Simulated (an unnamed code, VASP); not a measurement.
# Ti2CO2 (twisted Ti2CO2 MXene bilayer, 38.21 deg) in two plane-wave programs

Aim: how closely do two programs agree when they are given the same cell, functional and k mesh? The cell is taken from a series of runs on this material, whose earlier steps may have relaxed, scaled, displaced or heated it; both programs get it as it stands.

Program: the unnamed code. Level of theory: plane waves, with VASP 6.6.1 beside it; PBE with D4. Results are calculated unless marked as measured.

**1. Starting point**

The cell holds 70 atoms: 14 C, 28 Ti and 28 O. Cell: a = 8.017 Å, b = 8.017 Å, c = 23.800 Å, α = 90.0°, β = 90.0°, γ = 120.0°. It derives from Ti2CO2 (Ti2CO2 MXene). As first built, before any earlier steps moved the atoms or strained the cell (in the runner's words): Ti2CO2 MXene (a = 3.03 A) under Ti2CO2 MXene (a = 3.03 A), bilayer, commensurate cell of 7 unit cells a layer, twist 38.21 deg; facing atoms 2.92 A apart;; flat layers, displaced by a Gaussian of 0.01 A. Vacuum lies along c.

**2. The unnamed code: single point, PBE with D4**

The unnamed code runs on its default PAW (the set named soft_2) files.

With cell and atoms fixed, the geometry can't cause a difference; cores, projectors, grids and the points listed under the comparison can.

input.yaml

```yaml
crystal:
  lattice:
    - [8.0166, 0.0, 0.0]
    - [-4.0083, 6.94258, 0.0]
    - [0.0, 0.0, 23.8]
  atoms:
    - { symbol: C, position: [0.99767, 0.99943, 0.34564] }
    - { symbol: Ti, position: [0.18835, 0.2373, 0.39995] }
    - { symbol: Ti, position: [0.23874, 0.04699, 0.29053] }
    - { symbol: O, position: [0.23907, 0.04978, 0.43861] }
    - { symbol: O, position: [0.19349, 0.23849, 0.25193] }
    - { symbol: C, position: [0.14253, 0.43191, 0.34513] }
    - { symbol: Ti, position: [0.33354, 0.66443, 0.40062] }
    - { symbol: Ti, position: [0.38027, 0.47502, 0.29059] }
    - { symbol: O, position: [0.37826, 0.47392, 0.43832] }
    - { symbol: O, position: [0.33345, 0.66643, 0.25146] }
    - { symbol: C, position: [0.2865, 0.85775, 0.34504] }
    - { symbol: Ti, position: [0.47437, 0.09608, 0.40042] }
    - { symbol: Ti, position: [0.52338, 0.90722, 0.29029] }
    - { symbol: O, position: [0.52245, 0.90534, 0.43908] }
    - { symbol: O, position: [0.47641, 0.09445, 0.25202] }
    - { symbol: C, position: [0.42962, 0.28617, 0.34595] }
    - { symbol: Ti, position: [0.61823, 0.52473, 0.39999] }
    - { symbol: Ti, position: [0.66462, 0.33355, 0.29092] }
    - { symbol: O, position: [0.66677, 0.33075, 0.43832] }
    - { symbol: O, position: [0.62166, 0.52435, 0.25282] }
    - { symbol: C, position: [0.57116, 0.71408, 0.3458] }
    - { symbol: Ti, position: [0.76155, 0.95267, 0.40011] }
    - { symbol: Ti, position: [0.81074, 0.76194, 0.29067] }
    - { symbol: O, position: [0.80805, 0.76237, 0.43896] }
    - { symbol: O, position: [0.76241, 0.95212, 0.25224] }
    - { symbol: C, position: [0.71659, 0.14427, 0.3454] }
    - { symbol: Ti, position: [0.90592, 0.37886, 0.40033] }
    - { symbol: Ti, position: [0.95456, 0.19127, 0.29048] }
    - { symbol: O, position: [0.95303, 0.18867, 0.43822] }
    - { symbol: O, position: [0.90647, 0.38178, 0.25195] }
    - { symbol: C, position: [0.85947, 0.57168, 0.34518] }
    - { symbol: Ti, position: [0.04683, 0.8083, 0.40078] }
    - { symbol: Ti, position: [0.09583, 0.62058, 0.28976] }
    - { symbol: O, position: [0.09543, 0.61733, 0.43882] }
    - { symbol: O, position: [0.04625, 0.80995, 0.25183] }
    - { symbol: C, position: [0.99932, 0.55732, 0.65471] }
    - { symbol: Ti, position: [0.76367, 0.37091, 0.70933] }
    - { symbol: Ti, position: [0.8095, 0.60431, 0.59911] }
    - { symbol: O, position: [0.80582, 0.6055, 0.74764] }
    - { symbol: O, position: [0.76037, 0.36872, 0.56142] }
    - { symbol: C, position: [0.85461, 0.84243, 0.65433] }
    - { symbol: Ti, position: [0.61603, 0.65351, 0.70936] }
    - { symbol: Ti, position: [0.6657, 0.8888, 0.59972] }
    - { symbol: O, position: [0.66602, 0.89247, 0.74771] }
    - { symbol: O, position: [0.61816, 0.6546, 0.56089] }
    - { symbol: C, position: [0.56977, 0.41473, 0.6541] }
    - { symbol: Ti, position: [0.33362, 0.22482, 0.70952] }
    - { symbol: Ti, position: [0.37937, 0.46087, 0.59883] }
    - { symbol: O, position: [0.38027, 0.4611, 0.74799] }
    - { symbol: O, position: [0.33301, 0.22527, 0.56107] }
    - { symbol: C, position: [0.71224, 0.12749, 0.65389] }
    - { symbol: Ti, position: [0.47337, 0.93825, 0.71048] }
    - { symbol: Ti, position: [0.52314, 0.17695, 0.59918] }
    - { symbol: O, position: [0.52214, 0.17712, 0.74818] }
    - { symbol: O, position: [0.47533, 0.93866, 0.5609] }
    - { symbol: C, position: [0.42767, 0.70273, 0.65425] }
    - { symbol: Ti, position: [0.18739, 0.51105, 0.70991] }
    - { symbol: Ti, position: [0.23643, 0.74753, 0.59919] }
    - { symbol: O, position: [0.23828, 0.74945, 0.74771] }
    - { symbol: O, position: [0.18702, 0.50982, 0.56134] }
    - { symbol: C, position: [0.14126, 0.27156, 0.65421] }
    - { symbol: Ti, position: [0.90324, 0.07913, 0.71032] }
    - { symbol: Ti, position: [0.95125, 0.31797, 0.60013] }
    - { symbol: O, position: [0.95217, 0.32167, 0.74818] }
    - { symbol: O, position: [0.90134, 0.08166, 0.56084] }
    - { symbol: C, position: [0.28195, 0.98355, 0.65402] }
    - { symbol: Ti, position: [0.04595, 0.79568, 0.70986] }
    - { symbol: Ti, position: [0.09251, 0.03234, 0.59962] }
    - { symbol: O, position: [0.0943, 0.03141, 0.74827] }
    - { symbol: O, position: [0.04485, 0.79529, 0.56153] }
kpoints:
  mp_grid: { grid: [3, 3, 1] }
hamiltonian:
  xc: pbe
  dispersion: d4
scf:
  occupations: { method: gaussian, width: 0.05 }
output:
  forces: true
  populations: true
  dos:
    method: { smearing: { sigma: 0.1 } }
    de: 0.1
    projected:
      site_lists:
        C: [C]
        O: [O]
        Ti: [Ti]
        layer_1: [0, 1, 2, 3, 4, 5, 6, 7, 8, 9, 10, 11, 12, 13, 14, 15, 16, 17, 18, 19, 20, 21, 22, 23, 24, 25, 26, 27, 28, 29, 30, 31, 32, 33, 34]
        layer_2: [35, 36, 37, 38, 39, 40, 41, 42, 43, 44, 45, 46, 47, 48, 49, 50, 51, 52, 53, 54, 55, 56, 57, 58, 59, 60, 61, 62, 63, 64, 65, 66, 67, 68, 69]
  eigenvalues: true
  write_density: true
  write_potential: true
  volumetric_format: npy
```

Launch:

```
$ dft run input.yaml --threads 4 --pin off --max-ram 8192MiB --backend cpu --events-out ev --progress --plain --runs-dir out
```

Numbers of over 12 decimals in the logs are rounded to 6 here.

Log:

```text
Engine: dft, aarch64-unknown-linux-gnu
Pseudopotentials: kind: paw
Pseudopotential: C, paw, valence charge 4, recommended cutoff 420 eV (normal), C.paw
Pseudopotential: Ti, paw, valence charge 12, recommended cutoff 420 eV (normal), Ti.paw
Pseudopotential: O, paw, valence charge 6, recommended cutoff 420 eV (normal), O.paw
Functional definition: PBE
  parameter kappa = 0.804
  parameter beta = 0.066725
  exchange = pbe_x(kappa = kappa, mu = beta*pi^2/3)
  correlation = pbe_c(beta = beta)
Crystal: 70 atoms, lattice volume = 1324.610 Å³
Basis set: ecut = 420 eV, 26005 PW (Γ), exchange–correlation on 108×108×320 points (8 copies of the dense FFT grid, shifted against one another)
Bands: 350, of which v1, the nominal top of the filled ones, is band 280 counted from 1 (279 counted from 0)
Symmetry: 1 space group operations
Space group: P1 (ITA 1), of the structure as read, at distance tolerance 1.1e-4 Å
k-points: 5 of 9 (time reversal used)
Non-local potential: C, projectors of the file, l = 0: 2, l = 1: 2, l = 2: 1
Non-local potential: Ti, projectors of the file, l = 0: 3, l = 1: 2, l = 2: 3, l = 3: 1
Non-local potential: O, projectors of the file, l = 0: 2, l = 1: 2, l = 2: 1
PAW form: soft (Blöchl's): semilocal exchange-correlation on the pseudo side does not see the compensation charge
PAW one-centre angular grid: C, 110 points (default); XC on 64 Gauss nodes
PAW one-centre angular grid: Ti, 590 points (default); XC on 64 Gauss nodes
PAW one-centre angular grid: O, 110 points (default); XC on 64 Gauss nodes
Initial density: superposition of atomic densities (neutral atoms: chi_scale 0, normalization atom), corrected by the library's trained network
Initial wavefunctions: pseudopotential atomic-orbital guess
Functional: x = pbe(κ = 0.804, μ = 0.219515), c = pbe(β = 0.066725)
SCF iter   1: F=—  HF=-89478.855693 eV  |F-HF|=—  |Δ(HF+E_count)|=         —  Δρ=5.13e-3  dr2=5.43e-1  ethr=1.77e-3  ⟨swp⟩=6.2  Hψ=7430  notcnv=0
preconditioner: auto → Resta (q_TF=auto, 2.364 Å⁻¹)  ε∞=5.7  [insulator: Δε(μ)=0.372 eV  Ē_g=8.648 eV  σ=0.050 eV  W_gap=1.00  n_scr=262 (ndim 8)  ℏωp=18.7 eV  f_vac=0.433  D(μ)=0.00/eV (n_scr^D=0)  ε∞_Penn≈5.7  vacuum switching on, ρ_ref=5.4e-3 e/Å³]
SCF iter   2: F=—  HF=-89478.778607 eV  |F-HF|=—  |Δ(HF+E_count)|=   7.71e-2  Δρ=3.02e-3  dr2=1.86e-1  ethr=9.69e-5  ⟨swp⟩=2.0  Hψ=2769  notcnv=0  defer=296
SCF iter   3: F=—  HF=-89478.762535 eV  |F-HF|=—  |Δ(HF+E_count)|=   1.61e-2  Δρ=1.66e-3  dr2=8.95e-2  ethr=3.32e-5  ⟨swp⟩=2.0  Hψ=2163  notcnv=0  defer=296
SCF iter   4: F=—  HF=-89478.759210 eV  |F-HF|=—  |Δ(HF+E_count)|=   3.32e-3  Δρ=7.72e-4  dr2=2.50e-2  ethr=1.60e-5  ⟨swp⟩=2.6  Hψ=2211  notcnv=0  defer=296
SCF iter   5: F=—  HF=-89478.756767 eV  |F-HF|=—  |Δ(HF+E_count)|=   2.44e-3  Δρ=3.83e-4  dr2=4.05e-3  ethr=4.47e-6  ⟨swp⟩=3.0  Hψ=2092  notcnv=0  defer=296
SCF iter   6: F=—  HF=-89478.756303 eV  |F-HF|=—  |Δ(HF+E_count)|=   4.64e-4  Δρ=3.77e-4  dr2=2.96e-3  ethr=7.23e-7  ⟨swp⟩=2.8  Hψ=2301  notcnv=0  defer=296
SCF iter   7: F=—  HF=-89478.755757 eV  |F-HF|=—  |Δ(HF+E_count)|=   5.46e-4  Δρ=1.08e-4  dr2=1.90e-4  ethr=5.29e-7  ⟨swp⟩=2.0  Hψ=2065  notcnv=0  defer=296
SCF iter   8: F=—  HF=-89478.755680 eV  |F-HF|=—  |Δ(HF+E_count)|=   7.71e-5  Δρ=8.73e-5  dr2=1.65e-4  ethr=3.39e-8  ⟨swp⟩=3.0  Hψ=2994  notcnv=0  defer=296
SCF iter   9: F=—  HF=-89478.755667 eV  |F-HF|=—  |Δ(HF+E_count)|=   1.24e-5  Δρ=3.85e-5  dr2=3.39e-5  ethr=2.95e-8  ⟨swp⟩=2.0  Hψ=2094  notcnv=0  defer=296
SCF iter  10: F=—  HF=-89478.756239 eV  |F-HF|=—  |Δ(HF+E_count)|=   5.72e-4  Δρ=1.30e-5  dr2=2.23e-6  ethr=6.05e-9  ⟨swp⟩=2.0  Hψ=2449  notcnv=0  defer=286
SCF iter  11: F=—  HF=-89478.756241 eV  |F-HF|=—  |Δ(HF+E_count)|=   1.81e-6  Δρ=8.15e-6  dr2=1.65e-6  ethr=3.99e-10  ⟨swp⟩=2.8  Hψ=2820  notcnv=0  defer=286
SCF iter  12: F=—  HF=-89478.756241 eV  |F-HF|=—  |Δ(HF+E_count)|=   5.25e-8  Δρ=3.54e-6  dr2=2.05e-7  ethr=2.95e-10  ⟨swp⟩=2.6  Hψ=2132  notcnv=0  defer=286
SCF iter  13: F=-89478.756241 eV  HF=-89478.756241 eV  |F-HF|=9.27e-9  |Δ(HF+E_count)|=   9.02e-8  Δρ=1.63e-6  dr2=5.00e-8  ethr=1.79e-11  ⟨swp⟩=18.0  Hψ=14409  notcnv=0
SCF 1 converged in 13 iterations: F = -89478.756241 eV  dr2 = 5.00e-8
  greatest PAW one-centre occupation: 0.999 electrons in one spin orbital (limit 2), on the Ti atom at site 11 (counted from 0), in its partial waves of l = 0
[...]
k-point 2: bands = [... 276 lower, 3.1312, 3.2578, 3.3260, 3.3554, 4.5460, 4.5826, 4.5944, 4.6009, ... 66 higher]
  k-point 4: bands = [... 276 lower, 3.1244, 3.2430, 3.3224, 3.3754, 4.5392, 4.5563, 4.5956, 4.6196, ... 66 higher]
--- Löwdin populations: 70 sites ---
  site symbol       q [e]
     0      C      4.9060
     1     Ti     10.8789
     2     Ti     10.8716
     3      O      6.6028
     4      O      6.6063
     5      C      4.9025
     6     Ti     10.8730
     7     Ti     10.8686
     8      O      6.6009
     9      O      6.6131
    10      C      4.9081
    11     Ti     10.8743
    12     Ti     10.8671
    13      O      6.6110
    14      O      6.6006
    15      C      4.9058
    16     Ti     10.8747
    17     Ti     10.8710
    18      O      6.6088
    19      O      6.6029
    20      C      4.9059
    21     Ti     10.8777
    22     Ti     10.8698
    23      O      6.6072
[...]
62     Ti     10.8801
    63      O      6.6103
    64      O      6.6064
    65      C      4.9042
    66     Ti     10.8705
    67     Ti     10.8750
    68      O      6.6089
    69      O      6.6024
  spilling = 0.003493 (of n_electrons = 560.000000)
```

The job ended after 4 min (4 threads of Arm Neoverse V1, shared host; peak memory 5.1 GiB).

(Continued in part 2 of 2.)

[Lines on the potential files, build, host, timing and source positions are cut from VASP's logs without a mark.]

[Logs are printed without paths, hosts, clocks, repeated set-up lines and the standing remarks that a program may print on its own settings, such as how far it seeks lower states.]

[Hosts, paths, dates, database ids (printed as entryN), source tags and the programs' standing remarks are cut or masked in the printed files.]

[VASP runs that did not converge can be left out without a line of their own.]
